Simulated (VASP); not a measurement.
```
CELL_PARAMETERS angstrom
      3.84116     0.00000     0.00000
      0.00000     3.84116     0.00000
      0.00000     0.00000     3.84116
ATOMIC_POSITIONS crystal
  Tl 0.00000 0.00000 0.00000
  Cl 0.50000 0.50000 0.50000
```

These are PBEsol GGA, VASP's PBE PAW potentials (set 64) (plane waves; VASP) values and carry that method's errors. Numerical set-up: 520 eV cut-off, 7×7×7 Γ-centred mesh, Gaussian smearing of 0.050 eV, potentials Tl_d Cl.

Q: Give the stress tensor in GPa (positive for a compressed cell).

A: 
```
-1.54   0.00   0.00
 0.00  -1.54   0.00
 0.00   0.00  -1.54
```
The pressure is its mean diagonal, -1.54 GPa.

The compound is TlCl in the CsCl type structure. This cell is one point of a volume scan, at 1.06 of the reference volume.
